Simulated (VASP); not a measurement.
Computed with PBE GGA, VASP's PBE PAW potentials (set 64) (plane waves; VASP).

VASP ran on this input.

POSCAR:
```
GaN(110) slab
62.3756420
  0.0729488472   0.0000000000   0.0000000000
  0.0000000000   0.0515826302   0.0000000000
  0.0000000000   0.0000000000   0.5000000009
Ga N
10 10
Cart
  0.0700375665   0.0000000000   0.3630011726
  0.0369056987   0.0257913151   0.3413996665
  0.0002788076   0.0000000000   0.3144848683
  0.0366841393   0.0257913151   0.2889367733
  0.0000012703   0.0000000000   0.2629196856
  0.0364756939   0.0257913151   0.2370803153
  0.0002097157   0.0000000000   0.2110632276
  0.0367532312   0.0257913151   0.1855151326
  0.0004312751   0.0000000000   0.1586003343
  0.0335631429   0.0257913151   0.1369988283
  0.0190421836   0.0000000000   0.3407031601
  0.0554923901   0.0257913151   0.3668645674
  0.0183983557   0.0000000000   0.2887582319
  0.0549558194   0.0257913151   0.3147555132
  0.0182363695   0.0000000000   0.2370813699
  0.0547107931   0.0257913151   0.2629186310
  0.0184813958   0.0000000000   0.1852444877
  0.0548727793   0.0257913151   0.2112417689
  0.0190179665   0.0000000000   0.1331354335
  0.0555166072   0.0257913151   0.1592968408
```

**KPOINTS**
```
K-points
0
gamma
 5 6 1
0 0 0
```

**INCAR**
```
! general
SYSTEM  = GaN(110) slab
PREC    = Normal
ENCUT   = 450
LREAL   = Auto
LASPH   = .TRUE.

! electronic loop
EDIFF   = 1E-6
NELM    = 100
NELMIN  = 4
ALGO    = Normal
LMAXMIX = 4

! smearing
ISMEAR  = 0
SIGMA   = 0.05

! functional
GGA     = PE

! output
LWAVE   = .FALSE.
LCHARG  = .FALSE.
LORBIT  = 11
LVHAR   = .TRUE.

! other
LDIPOL  = .TRUE.
IDIPOL  = 3
DIPOL   = 0.5 0.5 0.5
```

POTCAR, in this order: Ga_d N (PBE.64 set). Program: vasp_std. Read from the step before: WAVECAR.

What VASP printed:

**OUTCAR**
```
 ion  position               nearest neighbor table
   1  0.960  0.000  0.726-  12 1.86  12 1.86  11 1.95
   2  0.506  0.500  0.683-  11 1.96  11 1.96  12 1.97  14 2.01
   3  0.004  0.000  0.629-  13 1.96  14 1.97  14 1.97  11 2.01
   4  0.503  0.500  0.578-  13 1.97  13 1.97  14 1.97  16 1.97
   5  0.000  0.000  0.526-  16 1.97  16 1.97  15 1.97  13 1.98
   6  0.500  0.500  0.474-  15 1.97  15 1.97  16 1.97  18 1.98
   7  0.003  0.000  0.422-  18 1.97  18 1.97  17 1.97  15 1.97
   8  0.504  0.500  0.371-  18 1.96  17 1.97  17 1.97  20 2.01
   9  0.006  0.000  0.317-  20 1.96  20 1.96  19 1.97  17 2.01
  10  0.460  0.500  0.274-  19 1.86  19 1.86  20 1.95
  11  0.261  0.000  0.681-   1 1.95   2 1.96   2 1.96   3 2.01
  12  0.761  0.500  0.734-   1 1.86   1 1.86   2 1.97
  13  0.252  0.000  0.578-   3 1.96   4 1.97   4 1.97   5 1.98
  14  0.753  0.500  0.630-   3 1.97   3 1.97   4 1.97   2 2.01
  15  0.250  0.000  0.474-   6 1.97   6 1.97   5 1.97   7 1.97
  16  0.750  0.500  0.526-   5 1.97   5 1.97   6 1.97   4 1.97
  17  0.253  0.000  0.370-   8 1.97   8 1.97   7 1.97   9 2.01
  18  0.752  0.500  0.422-   8 1.96   7 1.97   7 1.97   6 1.98
  19  0.261  0.000  0.266-  10 1.86  10 1.86   9 1.97
  20  0.761  0.500  0.319-  10 1.95   9 1.96   9 1.96   8 2.01
  LATTYP: Found a simple orthorhombic cell.
 ALAT       =     3.2174996727
 B/A-ratio  =     1.4142134079
 C/A-ratio  =     9.6931854626
 Subroutine PRICEL returns:
 Original cell was already a primitive cell.
 Subroutine GETGRP returns: Found  4 space group operations
The static configuration has the point symmetry C_1h.
 The point group associated with its full space group is C_2v.
The dynamic configuration has the point symmetry C_1h.
 Subroutine INISYM returns: Found  4 space group operations
 Subroutine IBZKPT returns following result:
 Found     12 irreducible k-points:

 Following reciprocal coordinates:
            Coordinates               Weight
  0.000000  0.000000  0.000000      1.000000
  0.200000  0.000000  0.000000      2.000000
  0.400000  0.000000  0.000000      2.000000
  0.000000  0.166667  0.000000      2.000000
  0.200000  0.166667  0.000000      4.000000
  0.400000  0.166667  0.000000      4.000000
  0.000000  0.333333  0.000000      2.000000
  0.200000  0.333333  0.000000      4.000000
  0.400000  0.333333  0.000000      4.000000
  0.000000  0.500000  0.000000      1.000000
  0.200000  0.500000  0.000000      2.000000
  0.400000  0.500000  0.000000      2.000000
   k-points           NKPTS =     12   k-points in BZ     NKDIM =     12   number of bands    NBANDS=    108
   number of dos      NEDOS =    301   number of ions     NIONS =     20
   total plane-waves  NPLWV =  69984
   dimension x,y,z NGX =    24 NGY =   18 NGZ =  162
   dimension x,y,z NGXF=    48 NGYF=   36 NGZF=  324
   ions per type =              10  10
   PREC   = normal    normal or accurate (medium, high low for compatibility)
   ISTART =      1    job   : 0-new  1-cont  2-samecut
   ICHARG =      0    charge: 1-file 2-atom 10-const
   ISPIN  =      1    spin polarized calculation?
   LNONCOLLINEAR =      F non collinear calculations
   LSORBIT =      F    spin-orbit coupling
   INIWAV =      1    electr: 0-lowe 1-rand  2-diag
   ENCUT  =  450.0 eV  33.07 Ry    5.75 a.u.   7.87  5.57 53.94*2*pi/ulx,y,z
   NELM   =    100;   NELMIN=  4; NELMDL=  0     # of ELM steps
   EDIFF  = 0.1E-05   stopping-criterion for ELM
   LREAL  =      T    real-space projection
   NLSPLINE    = F    spline interpolate recip. space projectors
   LMAXMIX     =    4 max onsite mixed and CHGCAR
   VOSKOWN=      0    Vosko Wilk Nusair interpolation
   EDIFFG = 0.1E-04   stopping-criterion for IOM
   NSW    =      0    number of steps for IOM
   NBLOCK =      1;   KBLOCK =      1    inner block; outer block
   IBRION =     -1    ionic relax: 0-MD 1-quasi-New 2-CG
   NFREE  =      0    steps in history (QN), initial steepest desc. (CG)
   ISIF   =      2    stress and relaxation
...
```

**OSZICAR**
```
       N       E                     dE             d eps       ncg     rms          rms(c)
DAV:   1    -0.118440349311E+03   -0.11844E+03   -0.35223E-05  3344   0.190E-01    0.726E-03
DAV:   2    -0.118440346428E+03    0.28834E-05   -0.17916E-05  3052   0.644E-02    0.410E-03
DAV:   3    -0.118440346106E+03    0.32159E-06   -0.90715E-06  3304   0.196E-02    0.261E-03
DAV:   4    -0.118440346338E+03   -0.23168E-06   -0.35651E-06  2328   0.127E-02
   1 F= -.11844035E+03 E0= -.11844035E+03  d E =-.143779E-12
```

**OUTCAR**
```
------------------------ aborting loop because EDIFF is reached ----------------------------------------
  FORCE on cell =-STRESS in cart. coord.  units (eV):
  Direction    XX          YY          ZZ          XY          YZ          ZX
  --------------------------------------------------------------------------------------
  Total       -1.4509047     -0.2346141     -2.4643344      0.0000000      0.0000000      0.0000000
  in kB       -5.0911096     -0.8232422     -8.6471544      0.0000000      0.0000000      0.0000000
  external PRESSURE =      -4.8538354 kB  Pullay stress =       0.0000000 kB
  volume of cell :      456.60
      direct lattice vectors                 reciprocal lattice vectors
     4.550231177  0.000000000  0.000000000     0.219769054  0.000000000  0.000000000
     0.000000000  3.217499673  0.000000000     0.000000000  0.310800342  0.000000000
     0.000000000  0.000000000 31.187821053     0.000000000  0.000000000  0.032063798
  FREE ENERGIE OF THE ION-ELECTRON SYSTEM (eV)
  ---------------------------------------------------
  free  energy   TOTEN  =      -118.4403463377 eV

  energy  without entropy=     -118.4403463377  energy(sigma->0) =     -118.44034634

 total charge

# of ion       s       p       d       tot
------------------------------------------
    1        0.856   0.836  10.144  11.836
    2        0.784   0.862  10.162  11.808
    3        0.785   0.854  10.153  11.792
    4        0.785   0.860  10.158  11.803
    5        0.784   0.859  10.158  11.802
    6        0.784   0.859  10.158  11.802
    7        0.785   0.860  10.158  11.803
    8        0.785   0.854  10.153  11.792
    9        0.784   0.862  10.162  11.808
   10        0.856   0.836  10.144  11.836
   11        1.237   2.472   0.000   3.709
   12        1.253   2.423   0.000   3.676
   13        1.232   2.479   0.000   3.711
   14        1.234   2.469   0.000   3.703
   15        1.231   2.479   0.000   3.711
   16        1.231   2.479   0.000   3.711
   17        1.234   2.469   0.000   3.703
   18        1.232   2.479   0.000   3.711
   19        1.253   2.423   0.000   3.676
   20        1.237   2.472   0.000   3.709
--------------------------------------------------
tot         20.363  33.188 101.552 155.103
```
(Selected blocks of OUTCAR.)

This is a static run (NSW = 0): the ions and cell were held fixed, and the electronic loop converged.  At this cut-off the stress carries a Pulay error, which pulls relaxed volumes low.

The cell is a thin slab with vacuum, built from GaN (zinc blende, a metastable form; wurtzite is the usual one): (110) face.
